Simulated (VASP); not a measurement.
These are exact exchange on PBE orbitals, VASP's PBE PAW potentials (set 64) (plane waves; VASP) values and carry that method's errors.

VASP input:

### KPOINTS
```
K-points
0
Gamma
4 4 4
```

### POSCAR
```
CaO
2.3724960
  0.0000000000   1.0000000000   1.0000000000
  1.0000000000   0.0000000000   1.0000000000
  1.0000000000   1.0000000000   0.0000000000
Ca O
1 1
Direct
  0.0000000000   0.0000000000   0.0000000000
  0.5000000000   0.5000000000   0.5000000000
```

**INCAR**
```
PRECFOCK = Normal
LWAVE = .FALSE.
PREC = Normal
LHFCALC = .TRUE.
ISYM = 3
SIGMA = 0.01   ! width (eV)
LCHARG = .FALSE.
AEXX = 1.0
ALGO = Eigenval
LASPH = .TRUE.   ! aspherical one-centre terms
ENCUT = 500   ! plane-wave cut-off (eV)
ISMEAR = 0   ! Gaussian
AGGAC = 0.0
LREAL = .FALSE.
SYSTEM = CaO
EDIFF = 1E-8   ! SCF stop (eV)
ALDAC = 0.0
NELM = 1   ! most electronic steps
GGA = PE   ! PBE
```

POTCAR, in this order: Ca_sv_GW O_GW_new (PBE.64 set). Program: vasp_std. Read from the step before: WAVECAR.

What VASP printed:

**OSZICAR**
```
       N       E                     dE             d eps       ncg     rms          rms(c)
EIG:   1    -0.321039600094E+02   -0.32104E+02    0.00000E+00     0   0.000E+00
   1 F= -.32103960E+02 E0= -.32103960E+02  d E =-.358598E-23
```

OUTCAR:
```
------------------------ aborting loop because EDIFF is reached ----------------------------------------
  volume of cell :       26.71
      direct lattice vectors                 reciprocal lattice vectors
     0.000000000  2.372496000  2.372496000    -0.210748511  0.210748511  0.210748511
     2.372496000  0.000000000  2.372496000     0.210748511 -0.210748511  0.210748511
     2.372496000  2.372496000  0.000000000     0.210748511  0.210748511 -0.210748511
  FREE ENERGIE OF THE ION-ELECTRON SYSTEM (eV)
  ---------------------------------------------------
  free  energy   TOTEN  =       -32.1039600094 eV

  energy  without entropy=      -32.1039600094  energy(sigma->0) =      -32.10396001

  exchange ACFDT corr.  =         0.00000000  see jH, gK, PRB 81, 115126
```
(Selected blocks of OUTCAR.)

The energy holds exact exchange and no correlation.

The compound is CaO in the rock salt structure. This cell is one point of a volume scan, at 0.96 of the reference volume. The k-mesh is coarse (spacing up to 0.57 per Å, 2π included), so the numbers may not be converged in it.
